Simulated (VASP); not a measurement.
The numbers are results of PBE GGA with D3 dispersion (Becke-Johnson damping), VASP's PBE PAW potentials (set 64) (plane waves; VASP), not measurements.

The input files of a VASP run:

INCAR:
```
GGA  =  PE   # PBE
SYSTEM  =  Cu3N
SIGMA  =  0.05
ALGO  =  Normal   # blocked Davidson
EDIFFG  =  -0.02   # ionic stop
LREAL  =  F   # projection in real space or not
ISMEAR  =  0   # Gaussian
PREC  =  Accurate
NSW  =  60   # most ionic steps
LCHARG  =  F
LWAVE  =  F
NELM  =  100
LASPH  =  T   # aspherical one-centre terms
ISIF  =  3
EDIFF  =  1E-6
IBRION  =  2   # conjugate gradients
LMAXMIX  =  4
IVDW  =  12   # D3, Becke-Johnson
ENCUT  =  520
```

KPOINTS:
```
Automatic mesh
0
Gamma
5 5 5
0 0 0
```

POSCAR:
```
Cu3N
1
    3.7926272075     0.0000000000    -0.0000000000
    0.0000000000     3.7926272075     0.0000000000
   -0.0000000000     0.0000000000     3.7926272075
Cu N
3 1
Direct
  0.5000000000   0.0000000000   0.0000000000
  0.0000000000   0.5000000000   0.0000000000
  0.0000000000   0.0000000000   0.5000000000
  0.0000000000   0.0000000000   0.0000000000
```

POTCAR, in this order: Cu N (PBE.64 set). Program: vasp_std.

The resulting files:

OUTCAR:
```
 ion  position               nearest neighbor table
   1  0.500  0.000  0.000-   4 1.90   4 1.90   2 2.68   3 2.68   2 2.68   2 2.68   3 2.68   3 2.68
                             3 2.68   2 2.68
   2  0.000  0.500  0.000-   4 1.90   4 1.90   1 2.68   3 2.68   1 2.68   3 2.68   3 2.68   3 2.68
                             1 2.68   1 2.68
   3  0.000  0.000  0.500-   4 1.90   4 1.90   1 2.68   1 2.68   2 2.68   2 2.68   2 2.68   2 2.68
                             1 2.68   1 2.68
   4  0.000  0.000  0.000-   1 1.90   2 1.90   3 1.90   3 1.90   2 1.90   1 1.90
  LATTYP: Found a simple cubic cell.
 ALAT       =     3.7926272075
 Subroutine PRICEL returns:
 Original cell was already a primitive cell.
 Subroutine GETGRP returns: Found 48 space group operations
The static configuration has the point symmetry O_h .
The dynamic configuration has the point symmetry O_h .
 Subroutine INISYM returns: Found 48 space group operations
 Subroutine IBZKPT returns following result:
 Found     10 irreducible k-points:

 Following reciprocal coordinates:
            Coordinates               Weight
  0.000000  0.000000  0.000000      1.000000
  0.200000  0.000000  0.000000      6.000000
  0.400000  0.000000  0.000000      6.000000
  0.200000  0.200000  0.000000     12.000000
...
```

File OSZICAR:
```
       N       E                     dE             d eps       ncg     rms          rms(c)
DAV:   1     0.287757383895E+03    0.28776E+03   -0.17753E+04   460   0.259E+03
DAV:   2     0.973747531585E+01   -0.27802E+03   -0.27077E+03   460   0.408E+02
DAV:   3    -0.219384947767E+02   -0.31676E+02   -0.30846E+02   662   0.171E+02
DAV:   4    -0.230531653694E+02   -0.11147E+01   -0.11088E+01   660   0.351E+01
DAV:   5    -0.230647458685E+02   -0.11580E-01   -0.11579E-01   669   0.356E+00    0.157E+01
DAV:   6    -0.205965466552E+02    0.24682E+01   -0.50164E+01   616   0.155E+02    0.981E+00
DAV:   7    -0.183794678907E+02    0.22171E+01   -0.10956E+01   537   0.847E+01    0.272E+00
DAV:   8    -0.184142930747E+02   -0.34825E-01   -0.88499E-01   655   0.742E+00    0.152E+00
DAV:   9    -0.183864438340E+02    0.27849E-01   -0.42934E-02   655   0.313E+00    0.322E-01
DAV:  10    -0.183852964226E+02    0.11474E-02   -0.13423E-02   652   0.190E+00    0.151E-01
DAV:  11    -0.183850238354E+02    0.27259E-03   -0.33896E-03   729   0.900E-01    0.641E-02
DAV:  12    -0.183849416970E+02    0.82138E-04   -0.86734E-04   779   0.306E-01    0.230E-02
DAV:  13    -0.183849327486E+02    0.89484E-05   -0.70304E-05   656   0.113E-01    0.790E-03
DAV:  14    -0.183849333343E+02   -0.58564E-06   -0.73275E-06   529   0.223E-02
   1 F= -.19785387E+02 E0= -.19785387E+02  d E =-.197854E+02
       N       E                     dE             d eps       ncg     rms          rms(c)
DAV:   1    -0.184292707161E+02   -0.44338E-01   -0.88183E-01   481   0.198E+01    0.195E+00
DAV:   2    -0.183974383219E+02    0.31832E-01   -0.61609E-01   509   0.179E+01    0.908E-01
DAV:   3    -0.183737528653E+02    0.23685E-01   -0.11869E-01   495   0.853E+00    0.287E-01
DAV:   4    -0.183728065437E+02    0.94632E-03   -0.27868E-03   672   0.530E-01    0.155E-01
DAV:   5    -0.183725471254E+02    0.25942E-03   -0.17723E-03   785   0.871E-01    0.768E-02
DAV:   6    -0.183723783935E+02    0.16873E-03   -0.65635E-04   738   0.417E-01    0.947E-03
DAV:   7    -0.183723816822E+02   -0.32887E-05   -0.54994E-05   557   0.565E-02    0.525E-03
DAV:   8    -0.183723811451E+02    0.53713E-06   -0.29741E-06   472   0.234E-02
   2 F= -.19785800E+02 E0= -.19785800E+02  d E =-.412340E-03
       N       E                     dE             d eps       ncg     rms          rms(c)
DAV:   1    -0.183855883974E+02   -0.13207E-01   -0.12701E-01   481   0.762E+00    0.726E-01
DAV:   2    -0.183808280512E+02    0.47603E-02   -0.84083E-02   509   0.662E+00    0.328E-01
DAV:   3    -0.183777456246E+02    0.30824E-02   -0.16057E-02   495   0.311E+00    0.113E-01
DAV:   4    -0.183775888829E+02    0.15674E-03   -0.35567E-04   709   0.236E-01    0.566E-02
DAV:   5    -0.183775483949E+02    0.40488E-04   -0.20549E-04   801   0.283E-01    0.260E-02
DAV:   6    -0.183775288515E+02    0.19543E-04   -0.78530E-05   738   0.123E-01    0.313E-03
DAV:   7    -0.183775295774E+02   -0.72595E-06   -0.60771E-06   447   0.173E-02
   3 F= -.19786017E+02 E0= -.19786017E+02  d E =-.629497E-03
```

**OUTCAR**
```
------------------------ aborting loop because EDIFF is reached ----------------------------------------
 Edisp (eV)   -1.40849
  FORCE on cell =-STRESS in cart. coord.  units (eV):
  Direction    XX          YY          ZZ          XY          YZ          ZX
  --------------------------------------------------------------------------------------
  Total      -0.00179    -0.00179    -0.00179     0.00000     0.00000     0.00000
  in kB      -0.05279    -0.05279    -0.05279     0.00000     0.00000     0.00000
  external pressure =       -0.05 kB  Pullay stress =        0.00 kB
  volume of cell :       54.26
      direct lattice vectors                 reciprocal lattice vectors
     3.785907100 -0.000000000  0.000000000     0.264137490  0.000000000 -0.000000000
    -0.000000000  3.785907100  0.000000000     0.000000000  0.264137490  0.000000000
     0.000000000 -0.000000000  3.785907100    -0.000000000 -0.000000000  0.264137490
  FREE ENERGIE OF THE ION-ELECTRON SYSTEM (eV)
  ---------------------------------------------------
  free  energy   TOTEN  =       -19.7860168776 eV

  energy  without entropy=      -19.7860168776  energy(sigma->0) =      -19.78601688

 reached required accuracy - stopping structural energy minimisation
```
(Selected blocks of OUTCAR.)

### CONTCAR
```
Cu3N
   1.00000000000000
     3.7859071004880094   -0.0000000000000000    0.0000000000000000
    -0.0000000000000000    3.7859071004880094    0.0000000000000000
     0.0000000000000000   -0.0000000000000000    3.7859071004880094
  Cu              N
     3     1
Direct
     0.5000000000000000    0.0000000000000000    0.0000000000000000
     0.0000000000000000    0.5000000000000000    0.0000000000000000
     0.0000000000000000    0.0000000000000000    0.5000000000000000
     0.0000000000000000    0.0000000000000000    0.0000000000000000
```

The structure comes from a measured Cu3N entry (Pm-3m) of the Crystallography Open Database, whose conditions weren't checked. This run relaxes it. Symmetry was kept, so distortions that lower it aren't found. The start is the result of an earlier pass.
